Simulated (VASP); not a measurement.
VASP runs on NaCl (rock salt) share one base input (PBE GGA, plane waves, VASP's PBE PAW potentials (set 64)) and change the settings named in each case.

### KPOINTS
```
Automatic mesh
0
Gamma
7 7 7
0 0 0
```

### INCAR
```
SYSTEM = NaCl
PREC = Accurate
ENCUT = 400
EDIFF = 1E-6
NELM = 100
ALGO = Normal
LREAL = .FALSE.
LASPH = .TRUE.
ISMEAR = 0
SIGMA = 0.05
GGA = PE
LWAVE = .FALSE.
LCHARG = .FALSE.
ISIF = 2
```

**POSCAR**
```
NaCl
1
    0.0000000000     2.8764000000     2.8764000000
    2.8764000000     0.0000000000     2.8764000000
    2.8764000000     2.8764000000     0.0000000000
Na Cl
1 1
Direct
  0.0000000000   0.0000000000   0.0000000000
  0.5000000000   0.5000000000   0.5000000000
```

POTCAR, in this order: Na_pv Cl (PBE.64 set). Program: vasp_std.

```
change                                           E(σ→0) (eV/atom)  pressure (GPa)
-----------------------------------------------  ----------------  --------------
base run                                                  -3.3874           -0.84
GGA = RP                                                  -3.2272            0.81
IVDW = 13                                                 -3.4786           -1.54
GGA = AM                                                  -3.3434           -0.93
GGA = 91                                                  -3.4144           -0.86
GGA removed, LMIXTAU = .TRUE., METAGGA = R2SCAN           -6.8814           -2.12
GGA removed, LMIXTAU = .TRUE., METAGGA = TPSS             -7.9488           -0.80
```
 Energies of different potentials or functionals have different zeros.

Left out are runs that ran out of time, are held back, or changed the cell or the kind of run, fixed moments of cells without a moment, rows past the twelfth, gaps on odd meshes, pressures of charged cells and columns that move by less than the noise.

The compound is NaCl in the rock salt structure. The cell was not relaxed at this level.
